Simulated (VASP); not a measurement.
# CsCrN (P4/mmm) in VASP: reference runs

Aim: a first look at CsCrN with PBE, on the cell as given.

Everything below comes from runs of VASP 6.6.1. Logs are shortened: lines on timing, memory, paths and dates and some standing lists are left out, and cuts for length are marked.

### 1 The crystal as given

Symmetry: P4/mmm, No. 123, tetragonal system. The conventional cell has a = 3.952 Å, b = 3.952 Å, c = 3.034 Å, α = 90.00°, β = 90.00°, γ = 90.00°. Around Cs (site symmetry 4/mmm) lie 2 Cr at 1.52 Å. Cr (site symmetry 4/mmm) has 2 Cs at 1.52 Å as nearest neighbours. Around N (site symmetry 4/mmm) lie 4 Cs at 2.79 Å and 2 N at 3.03 Å and 8 Cr at 3.18 Å.

The cell was built by a generator and needn't be a form met in nature.

### 2 Single point, PBE, collinear spin, ferromagnetic start

INCAR reads:

```
PREC = Accurate ; ENCUT = 520
EDIFF = 1E-7 ; ISMEAR = -1
SIGMA = 0.05 ; LREAL = F
LASPH = T ; NELM = 120
ALGO = Normal ; ISIF = 2
LWAVE = F ; LCHARG = F
ISPIN = 2 ; MAGMOM = 0 3 0
LORBIT = 11 ; LMAXMIX = 4
GGA = PE ; NBANDS = 24
```

KPOINTS reads:

```
Automatic mesh
0
Gamma
  7 7 9
```

POSCAR reads:

```
CsCrN
1.0
    3.9522727300      0.0000000000      0.0000000000
    0.0000000000      3.9522727300      0.0000000000
    0.0000000000      0.0000000000      3.0335445500
Cs Cr N
1 1 1
Direct
    0.5000000000      0.5000000000      0.0000000000
    0.5000000000      0.5000000000      0.5000000000
    0.0000000000      0.0000000000      0.0000000000
```

Potentials or basis: VASP PAW PBE potentials, release 64 (Cs_sv, Cr_pv, N).

Launch:

```
$ cat potpaw_PBE.64/Cs_sv/POTCAR potpaw_PBE.64/Cr_pv/POTCAR potpaw_PBE.64/N/POTCAR > POTCAR
$ mpirun -np 1 vasp_std > vasp.out
```

OUTCAR:

```text
PREC = Accurate
   ENCUT = 520
   EDIFF = 1E-7
   ISMEAR = -1
   LREAL = F
   LASPH = T
   NELM = 120
   ISIF = 2
   ISPIN = 2
   LORBIT = 11
   GGA = PE

 ion  position               nearest neighbor table
   1  0.500  0.500  0.000-   2 1.52   2 1.52
   2  0.500  0.500  0.500-   1 1.52   1 1.52
   3  0.000  0.000  0.000-

 -----------------------------------------------------------------------------
|                                                                             |
|           W    W    AA    RRRRR   N    N  II  N    N   GGGG   !!!           |
|           W    W   A  A   R    R  NN   N  II  NN   N  G    G  !!!           |
|           W    W  A    A  R    R  N N  N  II  N N  N  G       !!!           |
|           W WW W  AAAAAA  RRRRR   N  N N  II  N  N N  G  GGG   !            |
|           WW  WW  A    A  R   R   N   NN  II  N   NN  G    G                |
|           W    W  A    A  R    R  N    N  II  N    N   GGGG   !!!           |
|                                                                             |
|     The distance between some ions is very small. Please check the          |
|     nearest-neighbor list in the OUTCAR file.                               |
|     I HOPE YOU KNOW WHAT YOU ARE DOING!                                     |
|                                                                             |
 -----------------------------------------------------------------------------

  LATTYP: Found a simple tetragonal cell.
 ALAT       =     3.9522727300
 C/A-ratio  =     0.7675443364

  Lattice vectors:

 A1 = (   3.9522727300,   0.0000000000,   0.0000000000)
 A2 = (   0.0000000000,   3.9522727300,   0.0000000000)
 A3 = (   0.0000000000,   0.0000000000,   3.0335445500)

Analysis of symmetry for initial positions (statically):
=====================================================================
 Subroutine PRICEL returns:
 Original cell was already a primitive cell.

 Routine SETGRP: Setting up the symmetry group for a
 simple tetragonal supercell.

 Subroutine GETGRP returns: Found 16 space group operations
 (whereof 16 operations were pure point group operations)
 out of a pool of 16 trial point group operations.

The static configuration has the point symmetry D_4h.

Analysis of symmetry for dynamics (positions and initial velocities):
=====================================================================
 Subroutine PRICEL returns:
 Original cell was already a primitive cell.

 Routine SETGRP: Setting up the symmetry group for a
 simple tetragonal supercell.

 Subroutine GETGRP returns: Found 16 space group operations
 (whereof 16 operations were pure point group operations)
 out of a pool of 16 trial point group operations.

The dynamic configuration has the point symmetry D_4h.

Analysis of structural, dynamic, and magnetic symmetry:
=====================================================================
 Subroutine PRICEL returns:
 Original cell was already a primitive cell.

 Routine SETGRP: Setting up the symmetry group for a
 simple tetragonal supercell.

 Subroutine GETGRP returns: Found 16 space group operations
 (whereof 16 operations were pure point group operations)
 out of a pool of 16 trial point group operations.

The overall configuration has the point symmetry D_4h.

 Subroutine INISYM returns: Found 16 space group operations
 (whereof 16 operations are pure point group operations),
 and found     1 'primitive' translations

----------------------------------------------------------------------------------------

                                     Primitive cell

  volume of cell :      47.3854

  direct lattice vectors                    reciprocal lattice vectors
     3.952272730  0.000000000  0.000000000     0.253018976  0.000000000  0.000000000
     0.000000000  3.952272730  0.000000000     0.000000000  0.253018976  0.000000000
     0.000000000  0.000000000  3.033544550     0.000000000  0.000000000  0.329647376

  length of vectors
     3.952272730  3.952272730  3.033544550     0.253018976  0.253018976  0.329647376

  position of ions in fractional coordinates (direct lattice)
     0.500000000  0.500000000  0.000000000
     0.500000000  0.500000000  0.500000000
     0.000000000  0.000000000  0.000000000

  ion indices of the primitive-cell ions
   primitive index   ion index
                 1           1
                 2           2
                 3           3

[... 50 lines left out ...]
  0.285714  0.000000  0.222222      8.000000
  0.428571  0.000000  0.222222      8.000000
 [... further k-points ...]
   k-points           NKPTS =     50   k-points in BZ     NKDIM =     50   number of bands    NBANDS=     24
   number of dos      NEDOS =    301   number of ions     NIONS =      3
   total plane-waves  NPLWV =  21600
   dimension x,y,z NGX =    30 NGY =   30 NGZ =   24
   dimension x,y,z NGXF=    60 NGYF=   60 NGZF=   48
   ions per type =               1   1   1
   NGX,Y,Z   is equivalent  to a cutoff of  12.62, 12.62, 13.15 a.u.
   NGXF,Y,Z  is equivalent  to a cutoff of  25.24, 25.24, 26.31 a.u.
 SYSTEM =  unknown system
   PREC   = accura    normal or accurate (medium, high low for compatibility)
   ISTART =      0    job   : 0-new  1-cont  2-samecut
   ICHARG =      2    charge: 1-file 2-atom 10-const
   ISPIN  =      2    spin polarized calculation?
   LNONCOLLINEAR =      F non collinear calculations
   LSORBIT =      F    spin-orbit coupling
   LASPH  =      T    aspherical Exc in radial PAW
   ENCUT  =  520.0 eV  38.22 Ry    6.18 a.u.   7.35  7.35  5.64*2*pi/ulx,y,z
   NELM   =    120;   NELMIN=  2; NELMDL= -5     # of ELM steps
   EDIFF  = 0.1E-06   stopping-criterion for ELM
   LREAL  =      F    real-space projection
   EDIFFG = 0.1E-05   stopping-criterion for IOM
   NSW    =      0    number of steps for IOM
   IBRION =     -1    ionic relax: 0-MD 1-quasi-New 2-CG
   NFREE  =      0    steps in history (QN), initial steepest desc. (CG)
   ISIF   =      2    stress and relaxation
   ISYM   =      2    0-nonsym 1-usesym 2-fastsym
   POTIM  = 0.5000    time-step for ionic-motion
   TEBEG  =    0.0;   TEEND  =   0.0 temperature during run
   PSTRESS=    0.0 pullay stress
   NELECT =      26.0000    total number of electrons
   NUPDOWN=      -1.0000    fix difference up-down
   EMIN   =  10.00;   EMAX   =-10.00  energy-range for DOS
   EFERMI =   0.00;   METHOD = LEGACY
   ISMEAR =    -1;   SIGMA  =   0.05  broadening in eV -4-tet -1-fermi 0-gaus
   EFERMI_NEDOS =   21; number of points for ismear=-14 and -15
   IALGO  =     38    algorithm
   IMIX   =      4    mixing-type and parameters
     AMIX     =   0.40;   BMIX     =  1.00
     AMIX_MAG =   1.60;   BMIX_MAG =  1.00
  volume/ion in A,a.u.               =      15.80       106.59
  Fermi-wavevector in a.u.,A,eV,Ry     =   1.340246  2.532698 24.439596  1.796260
  Thomas-Fermi vector in A             =   2.468574
   LORBIT       =     11    0 simple, 1 ext, 2 COOP (PROOUT), +10 PAW based schemes
   GGA     = PE    functional components
   LHFCALC =     F    Hartree Fock is set to
   AEXX    =    0.0000 exact exchange contribution
   IVDW    =     0    specifies the selected vdW correction
   LEPSILON=     F    determine dielectric tensor
   LRPA    =     F    only Hartree local field effects (RPA)
 spin polarized calculation
  energy-cutoff  :      520.00
  volume of cell :       47.39
 maximum number of plane-waves:      1299
 NGX is ok and might be reduce to    30
   NGX = 15   NGY = 15   NGZ = 11

 number of electron      26.0000006 magnetization      -0.0438100

 number of electron      26.0000006 magnetization       0.0104381

 Free energy of the ion-electron system (eV)
  ---------------------------------------------------
  ext. energy  EPLUGINS =         0.00000000
  ---------------------------------------------------
  free energy    TOTEN  =        38.00143473 eV

  energy without entropy =       38.05370060  energy(sigma->0) =       38.02756766

 E-fermi :   5.0725     XC(G=0): -11.0098

 val. band max:        5.0677262284   @ k =   0.2857   0.2857   0.1111
 cond. band min:       5.0760133498   @ k =   0.4286   0.4286   0.1111
 fundamental gap:      0.0082871214
 Fermi energy:         5.0725337000

 spin component 1

 k-point     1 :       0.0000    0.0000    0.0000
  band No.  band energies     occupation
      1     -43.5246      1.00000
      2     -37.3931      1.00000
      3     -37.3931      1.00000
      4     -18.5860      1.00000
      5      -7.6657      1.00000
      6      -4.3549      1.00000
[... 637 lines left out ...]
     23      17.9443      0.00000
     24      19.0990      0.00000

 [... further k-points ...]

 spin component 2

 k-point     1 :       0.0000    0.0000    0.0000
  band No.  band energies     occupation
      1     -43.5211      1.00000
      2     -37.3764      1.00000
      3     -37.3764      1.00000
      4     -18.5858      1.00000
      5      -7.6680      1.00000
      6      -4.3552      1.00000
[... 637 lines left out ...]
     23      17.9464      0.00000
     24      19.1001      0.00000

 [... further k-points ...]

------------------------ aborting loop because EDIFF is reached ----------------------------------------

  FORCE on cell =-STRESS in cart. coord.  units (eV):
  Direction    XX          YY          ZZ          XY          YZ          ZX
  --------------------------------------------------------------------------------------
  -------------------------------------------------------------------------------------
  Total       -3.0538747     -3.0538747    289.4499733      0.0000000     -0.0000000     -0.0000000
  in kB     -103.2565490   -103.2565490   9786.7818377      0.0000000     -0.0000000     -0.0000000
  external PRESSURE =    3193.4229133 kB  Pullay stress =       0.0000000 kB

 VOLUME and BASIS-vectors are now :
 -----------------------------------------------------------------------------
  energy-cutoff  :      520.00
  volume of cell :       47.39
      direct lattice vectors                 reciprocal lattice vectors
     3.952272730  0.000000000  0.000000000     0.253018976  0.000000000  0.000000000
     0.000000000  3.952272730  0.000000000     0.000000000  0.253018976  0.000000000
     0.000000000  0.000000000  3.033544550     0.000000000  0.000000000  0.329647376

 POSITION                                       TOTAL-FORCE (eV/Angst)
 -----------------------------------------------------------------------------------
      1.97614      1.97614      0.00000         0.000000      0.000000      0.000000
      1.97614      1.97614      1.51677         0.000000      0.000000      0.000000
      0.00000      0.00000      0.00000         0.000000      0.000000      0.000000
 -----------------------------------------------------------------------------------
    total drift:                                0.000000      0.000000      0.000000

  FREE ENERGIE OF THE ION-ELECTRON SYSTEM (eV)
  ---------------------------------------------------
  free  energy   TOTEN  =        38.0014347348 eV

  energy  without entropy=       38.0537005951  energy(sigma->0) =       38.02756766

 total charge

# of ion       s       p       d       tot
------------------------------------------
    1        1.995   4.428   1.750   8.173
    2        1.156   7.054   7.367  15.577
    3        1.354   2.010   0.000   3.364
--------------------------------------------------
tot          4.505  13.492   9.117  27.114

 magnetization (x)

# of ion       s       p       d       tot
------------------------------------------
    1       -0.000  -0.002   0.000  -0.001
    2       -0.002  -0.001   0.014   0.011
    3       -0.000  -0.002   0.000  -0.002
--------------------------------------------------
tot         -0.002  -0.004   0.014   0.008
```

It took 90 s on 1 thread of Intel Xeon 6975P-C (Granite Rapids), shared host; peak memory 0.23 GiB.

Results:

```yaml
Free_energy: 38.0014 eV
Pressure: 319.3 GPa
Band_gap_on_the_k_mesh: none (metal or under the smearing width)
Net_moment: 0.01 μB per cell
All_electrons_inside_the_program's_atomic_spheres: Cs 8.17; Cr 15.58; N 3.36
```

Caveat: the starting moments collapsed, and a magnetic state may lie lower; the pressure on the cell as given is tens of GPa.
